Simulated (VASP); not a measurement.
Calculation: PBEsol GGA, VASP's PBE PAW potentials (set 64) (plane waves; VASP).

VASP input:

INCAR:
```
SYSTEM = Cs
PREC = Accurate
ENCUT = 520
EDIFF = 1E-7
NELM = 100
ALGO = Normal
LREAL = .FALSE.
LASPH = .TRUE.
ISMEAR = 0
SIGMA = 0.05
GGA = PS
LMAXMIX = 4
LWAVE = .FALSE.
LCHARG = .FALSE.
LORBIT = 11
ICHARG = 11
```

### KPOINTS
```
k-points along high-symmetry lines
15
Line-mode
Reciprocal
  0.000000   0.000000   0.000000 ! GAMMA
  0.500000  -0.500000   0.500000 ! H

  0.500000  -0.500000   0.500000 ! H
 -0.000000   0.000000   0.500000 ! N

 -0.000000   0.000000   0.500000 ! N
  0.000000   0.000000   0.000000 ! GAMMA

  0.000000   0.000000   0.000000 ! GAMMA
  0.250000   0.250000   0.250000 ! P

  0.250000   0.250000   0.250000 ! P
  0.500000  -0.500000   0.500000 ! H

  0.250000   0.250000   0.250000 ! P
 -0.000000   0.000000   0.500000 ! N
```

**POSCAR**
```
Cs
1.0
 -3.0018987376   3.0018987376   3.0018987376
  3.0018987376  -3.0018987376   3.0018987376
  3.0018987376   3.0018987376  -3.0018987376
Cs
1
Cart
  0.0000000000   0.0000000000   0.0000000000
```

POTCAR, in this order: Cs_sv (PBE.64 set). Program: vasp_std. Read from the step before: CHGCAR.

The resulting files:

OSZICAR:
```
       N       E                     dE             d eps       ncg     rms          rms(c)
DAV:   1     0.548867461205E+02    0.54887E+02   -0.30321E+03  1440   0.786E+02
DAV:   2     0.331160073821E+01   -0.51575E+02   -0.50361E+02  2000   0.122E+02
DAV:   3    -0.107608488612E+01   -0.43877E+01   -0.43874E+01  1464   0.453E+01
DAV:   4    -0.112914512974E+01   -0.53060E-01   -0.53060E-01  2656   0.597E+00
DAV:   5    -0.112917942129E+01   -0.34292E-04   -0.34292E-04  1832   0.938E-02
DAV:   6    -0.112917947263E+01   -0.51344E-07   -0.51323E-07  2680   0.373E-03
   1 F= -.11291795E+01 E0= -.11287695E+01  d E =-.819980E-03
```

### OUTCAR
```
 val. band max:        0.6761489286   @ k =   0.3214  -0.3214   0.3214

 cond. band min:       0.7332539821   @ k =   0.0893   0.0893   0.4107



 k-point     1 :       0.0000    0.0000    0.0000
  band No.  band energies     occupation
      1     -23.2868      2.00000
      2      -9.9958      2.00000
      3      -9.9958      2.00000
      4      -9.9958      2.00000
      5      -1.2217      2.00000
      6       3.0600      0.00000
      7       3.0600      0.00000
      8       3.0600      0.00000

 k-point     2 :       0.0357   -0.0357    0.0357
  band No.  band energies     occupation
      1     -23.2866      2.00000
      2      -9.9989      2.00000
      3      -9.9972      2.00000
      4      -9.9972      2.00000
      5      -1.1913      2.00000
      6       3.0386      0.00000
      7       3.0386      0.00000
      8       3.0769      0.00000

 k-point     3 :       0.0714   -0.0714    0.0714
  band No.  band energies     occupation
      1     -23.2860      2.00000
      2     -10.0076      2.00000
      3     -10.0015      2.00000
      4     -10.0015      2.00000
      5      -1.1013      2.00000
      6       2.9831      0.00000
      7       2.9831      0.00000
      8       3.1274      0.00000

 k-point     4 :       0.1071   -0.1071    0.1071
  band No.  band energies     occupation
      1     -23.2849      2.00000
      2     -10.0209      2.00000
      3     -10.0083      2.00000
      4     -10.0083      2.00000
      5      -0.9546      2.00000
      6       2.9127      0.00000
      7       2.9127      0.00000
      8       3.2120      0.00000

 k-point     5 :       0.1429   -0.1429    0.1429
  band No.  band energies     occupation
      1     -23.2835      2.00000
      2     -10.0371      2.00000
      3     -10.0175      2.00000
      4     -10.0175      2.00000
      5      -0.7562      2.00000
      6       2.8477      0.00000
      7       2.8478      0.00000
      8       2.9682      0.00000
...
```

The density is held fixed in this step, so its total energy and stress have no physical meaning. Unless said otherwise, spin-orbit coupling is left out, though it shifts the bands of the heavy elements here.

The crystal is Cs in the bcc structure, a metal. The printed "val. band max" and "cond. band min" are only the highest filled and lowest empty levels among the k-points sampled on the path, so the space between them is no band gap. It was relaxed first.
